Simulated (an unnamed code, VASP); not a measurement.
One calculation of AlB2N3, two programs

File INCAR:

```
ALGO     = Normal         # electronic algorithm
EDIFF    = 1E-6           # SCF threshold, eV
EDIFFG   = -0.04          # ionic threshold
ENCUT    = 600            # plane-wave cutoff, eV
GGA      = PE             # functional
IBRION   = 2              # ionic algorithm
ISIF     = 3              # what is computed and relaxed
ISMEAR   = 0              # smearing method
LASPH    = True           # aspherical terms in the spheres
LCHARG   = False          # write CHGCAR
LREAL    = False          # projectors in reciprocal space
LWAVE    = False          # write WAVECAR
NELM     = 80             # most SCF steps
NSW      = 90             # ionic steps
PREC     = Accurate       # precision mode
SIGMA    = 0.1            # smearing width, eV
```

KPOINTS

```
k-points
0
Gamma
  6 6 2
```

Contents of POSCAR:

```
AlB2N3
1.0
    3.0788343700      0.0000000000      0.0000000000
   -1.5394171900      2.6663487800      0.0000000000
    0.0000000000      0.0000000000      7.5415732200
Al B N
1 2 3
Direct
    0.0000000000      0.0000000000      0.0000000000
    0.3333333300      0.6666666700      0.6666666700
    0.6666666700      0.3333333300      0.3333333300
    0.6666666700      0.3333333300      0.8333333300
    0.3333333300      0.6666666700      0.1666666700
    0.0000000000      0.0000000000      0.5000000000
```

Input for the unnamed code:

```yaml
crystal:
  lattice:
    - [3.07883437, 0.0, 0.0]
    - [-1.53941719, 2.66634878, 0.0]
    - [0.0, 0.0, 7.54157322]
  atoms:
    - { symbol: Al, position: [0.0, 0.0, 0.0] }
    - { symbol: B, position: [0.33333333, 0.66666667, 0.66666667] }
    - { symbol: B, position: [0.66666667, 0.33333333, 0.33333333] }
    - { symbol: "N", position: [0.66666667, 0.33333333, 0.83333333] }
    - { symbol: "N", position: [0.33333333, 0.66666667, 0.16666667] }
    - { symbol: "N", position: [0.0, 0.0, 0.5] }
basis:
  ecutwfc: 420
kpoints:
  mp_grid: { grid: [6, 6, 2] }
hamiltonian:
  xc: pbe
scf:
  occupations: { method: gaussian, width: 0.1 }
  lower_state_search: "off"
output:
  forces: true
  stress: true
  eigenvalues: true
relax:
  adjacent_minimum: "off"
  f_tol: 0.04
  max_steps: 70
  cell: { stress_tol: 0.4 }
```

Alike in both runs: task relaxation of cell and atoms; functional PBE; k mesh 6 × 6 × 2; occupations gaussian, width 0.1 eV; no spin polarisation.

```csv
,VASP,unnamed code
version,VASP 6.6.1,unnamed code
potentials or method,"VASP PAW PBE potentials, release 64 (Al, B, N)","scalar-relativistic, plane waves, PAW"
plane-wave cutoff (eV),600,420
valence electrons in the cell,24,24
```

VASP gave:

| Item | Value |
| --- | --- |
| gap on the k mesh at the Fermi level, each at its own relaxed structure (eV) | 1.70 |
| relaxed volume (Å³/atom) | 6.39 |
| relaxed cell length with the largest relative difference (Å) | 2.623 |
| energy change over the relaxation (meV/atom) | -1052 |

**Question.** What did the unnamed code give for the same quantities?

**Answer.** gap on the k mesh at the Fermi level, each at its own relaxed structure (eV): 1.70; relaxed volume (Å³/atom): 6.40; relaxed cell length with the largest relative difference (Å): 2.623; energy change over the relaxation (meV/atom): -1045.

Caveats: the volume moved by over 15 % (VASP). PBE gaps usually lie below the measured ones, often by a third to a half. A k mesh can miss the band edges.

Cost of the runs:

|  | unnamed code | VASP |
| --- | --- | --- |
| wall time | 15 s | not given |
| run on | 1 thread | 1 core |
| processor | Arm Neoverse V1 | Intel Xeon 6975P-C |
| launch command | `dft run input.yaml --threads 1 --pin off --max-ram 2560MiB --backend cpu --events-out ev --progress --plain --runs-dir out` | `mpirun -np 1 vasp_std > vasp.out` |

Each run was timed once on a shared host, so it is rough. The unnamed code's time covers its whole relaxation, of 11 steps. The unnamed code was a development build.
